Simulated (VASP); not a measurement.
Output of a VASP run:

### OSZICAR
```
...
   4 F= -.19657320E+03 E0= -.19657177E+03  d E =-.334342E-01
       N       E                     dE             d eps       ncg     rms          rms(c)
DAV:   1    -0.196599026077E+03   -0.25815E-01   -0.19045E+01  1824   0.149E+01    0.987E-01
DAV:   2    -0.196606612150E+03   -0.75861E-02   -0.16221E-01  2408   0.193E+00    0.956E-01
DAV:   3    -0.196605017946E+03    0.15942E-02   -0.19899E-02  2904   0.523E-01    0.684E-01
DAV:   4    -0.196606924498E+03   -0.19066E-02   -0.28607E-02  2935   0.555E-01    0.404E-01
DAV:   5    -0.196603253147E+03    0.36714E-02   -0.31095E-02  2958   0.607E-01    0.783E-02
DAV:   6    -0.196603241846E+03    0.11301E-04   -0.18430E-03  2524   0.190E-01    0.546E-02
DAV:   7    -0.196603232283E+03    0.95629E-05   -0.51168E-04  3070   0.689E-02    0.290E-02
DAV:   8    -0.196603207732E+03    0.24550E-04   -0.23148E-04  2935   0.518E-02    0.699E-03
DAV:   9    -0.196603209134E+03   -0.14016E-05   -0.13394E-05  1370   0.165E-02
   5 F= -.19660321E+03 E0= -.19660206E+03  d E =-.634384E-01
       N       E                     dE             d eps       ncg     rms          rms(c)
DAV:   1    -0.196603861024E+03   -0.65329E-03   -0.77908E-01  1824   0.301E+00    0.200E-01
DAV:   2    -0.196604156093E+03   -0.29507E-03   -0.63140E-03  2443   0.382E-01    0.195E-01
DAV:   3    -0.196604100907E+03    0.55185E-04   -0.75019E-04  2919   0.101E-01    0.141E-01
DAV:   4    -0.196604213803E+03   -0.11290E-03   -0.13465E-03  2911   0.119E-01    0.831E-02
DAV:   5    -0.196604045090E+03    0.16871E-03   -0.13706E-03  2967   0.127E-01    0.136E-02
DAV:   6    -0.196604046977E+03   -0.18865E-05   -0.70997E-05  2190   0.368E-02
   6 F= -.19660405E+03 E0= -.19660296E+03  d E =-.642762E-01
       N       E                     dE             d eps       ncg     rms          rms(c)
DAV:   1    -0.196604039714E+03    0.53761E-05   -0.23318E-02  1828   0.521E-01    0.374E-02
DAV:   2    -0.196604044100E+03   -0.43856E-05   -0.21381E-04  2454   0.738E-02    0.363E-02
DAV:   3    -0.196604039079E+03    0.50210E-05   -0.22807E-05  1439   0.213E-02    0.250E-02
DAV:   4    -0.196604034678E+03    0.44012E-05   -0.15761E-05  1108   0.175E-02
   7 F= -.19660403E+03 E0= -.19660293E+03  d E =-.642639E-01
       N       E                     dE             d eps       ncg     rms          rms(c)
DAV:   1    -0.196603883471E+03    0.15561E-03   -0.29544E-01  1824   0.185E+00    0.121E-01
DAV:   2    -0.196604226065E+03   -0.34259E-03   -0.60150E-03  2816   0.260E-01    0.123E-01
DAV:   3    -0.196604201275E+03    0.24790E-04   -0.43657E-04  2903   0.758E-02    0.854E-02
DAV:   4    -0.196604200304E+03    0.97059E-06   -0.29936E-04  2919   0.651E-02    0.392E-02
DAV:   5    -0.196604169206E+03    0.31098E-04   -0.22091E-04  2968   0.523E-02    0.707E-03
DAV:   6    -0.196604169612E+03   -0.40614E-06   -0.12135E-05  1371   0.157E-02
   8 F= -.19660417E+03 E0= -.19660325E+03  d E =-.134935E-03
       N       E                     dE             d eps       ncg     rms          rms(c)
DAV:   1    -0.196604351575E+03   -0.18237E-03   -0.56803E-02  1826   0.813E-01    0.537E-02
DAV:   2    -0.196604420549E+03   -0.68975E-04   -0.11706E-03  2840   0.116E-01    0.554E-02
DAV:   3    -0.196604415402E+03    0.51479E-05   -0.84474E-05  2454   0.348E-02    0.382E-02
DAV:   4    -0.196604418596E+03   -0.31944E-05   -0.22856E-05  1566   0.230E-02
   9 F= -.19660442E+03 E0= -.19660341E+03  d E =-.383918E-03
```

File OUTCAR:
```
------------------------ aborting loop because EDIFF is reached ----------------------------------------
  FORCE on cell =-STRESS in cart. coord.  units (eV):
  Direction    XX          YY          ZZ          XY          YZ          ZX
  --------------------------------------------------------------------------------------
  Total      -18.1430036    -11.5717380     -0.1921376      0.0000000      0.0000000      0.0000000
  in kB      -49.1288452    -31.3347303     -0.5202831      0.0000000      0.0000000      0.0000000
  external PRESSURE =     -26.9946195 kB  Pullay stress =       0.0000000 kB
  volume of cell :      591.67
      direct lattice vectors                 reciprocal lattice vectors
     6.344899246  0.000000000  0.000000000     0.157606916 -0.111444915  0.000000000
     3.172449623  4.486521426  0.000000000     0.000000000  0.222889830  0.000000000
     0.000000000  0.000000000 20.784938196     0.000000000  0.000000000  0.048111762
 POSITION                                       TOTAL-FORCE (eV/Angst)
 -----------------------------------------------------------------------------------
      6.34490      2.24326      7.10700        -0.000000      0.000000      0.002504
      3.17245      2.24326      7.10700         0.000000     -0.000000      0.002504
      4.75867      0.00000      7.10700         0.000000     -0.000000      0.002504
      1.58622      0.00000      7.10700         0.000000     -0.000000      0.002504
      0.00000      0.00000      9.26387        -0.000000      0.000000      0.002794
      3.17245      0.00000      9.26387        -0.000000      0.000000      0.002794
      1.58622      2.24326      9.26387         0.000000      0.000000      0.002794
      4.75867      2.24326      9.26387         0.000000      0.000000      0.002794
      6.34490      2.24326     11.52107         0.000000      0.000000     -0.002794
      3.17245      2.24326     11.52107        -0.000000      0.000000     -0.002794
      4.75867      0.00000     11.52107        -0.000000      0.000000     -0.002794
      1.58622      0.00000     11.52107        -0.000000      0.000000     -0.002794
      0.00000      0.00000     13.67794        -0.000000      0.000000     -0.002504
      3.17245      0.00000     13.67794         0.000000     -0.000000     -0.002504
      1.58622      2.24326     13.67794        -0.000000     -0.000000     -0.002504
      4.75867      2.24326     13.67794         0.000000      0.000000     -0.002504
 -----------------------------------------------------------------------------------
    total drift:                                0.000000      0.000000      0.000000
  FREE ENERGIE OF THE ION-ELECTRON SYSTEM (eV)
  ---------------------------------------------------
  free  energy   TOTEN  =      -196.6044185959 eV

  energy  without entropy=     -196.6013995042  energy(sigma->0) =     -196.60341223

 reached required accuracy - stopping structural energy minimisation
```
(Selected blocks of OUTCAR.)

File POSCAR:
```
W16
1
    6.3448992463     0.0000000000     0.0000000000
    3.1724496231     4.4865214264     0.0000000000
    0.0000000000     0.0000000000    20.7849381959
W
16
Direct
 -0.2500000000   0.5000000000   0.3381090000
  0.2500000000   0.5000000000   0.3381090000
 -0.2500000000   1.0000000000   0.3381090000
  0.2500000000   1.0000000000   0.3381090000
  0.0000000000   0.0000000000   0.4460360000
  0.5000000000   0.0000000000   0.4460360000
  0.0000000000   0.5000000000   0.4460360000
  0.5000000000   0.5000000000   0.4460360000
 -0.2500000000   0.5000000000   0.5539640000
  0.2500000000   0.5000000000   0.5539640000
 -0.2500000000   1.0000000000   0.5539640000
  0.2500000000   1.0000000000   0.5539640000
  0.0000000000   0.0000000000   0.6618910000
  0.5000000000   0.0000000000   0.6618910000
  0.0000000000   0.5000000000   0.6618910000
  0.5000000000   0.5000000000   0.6618910000
```

Problem. Write an INCAR and KPOINTS that could have produced this output.

Solution. One answer among several that fit: the input of the run itself, PBE GGA, plane waves, VASP's PBE PAW potentials (set 64).

INCAR:
```
ISMEAR  =  1
ALGO  =  Normal
DIPOL  =  0.5 0.5 0.5
LCHARG  =  F
GGA  =  PE   ! PBE
EDIFF  =  1E-5
ISIF  =  2   ! forces and stress, cell fixed
NELM  =  100   ! most electronic steps
LMAXMIX  =  6   ! l cut-off of mixed one-centre charges
SYSTEM  =  W16
LREAL  =  F   ! projection in real space or not
ENCUT  =  400
NELMIN  =  4
EDIFFG  =  -0.03   ! ionic stop
IBRION  =  2   ! conjugate gradients
PREC  =  Normal
SIGMA  =  0.1   ! width (eV)
LASPH  =  T   ! aspherical one-centre terms
LWAVE  =  T
NSW  =  50
LDIPOL  =  T
IDIPOL  =  3
```

KPOINTS:
```
Automatic mesh
0
Gamma
5 6 1
0 0 0
```

POTCAR, in this order: W (PBE.64 set). Program: vasp_std.

The cell is a thin slab with vacuum, built from W (bcc): (110) face.
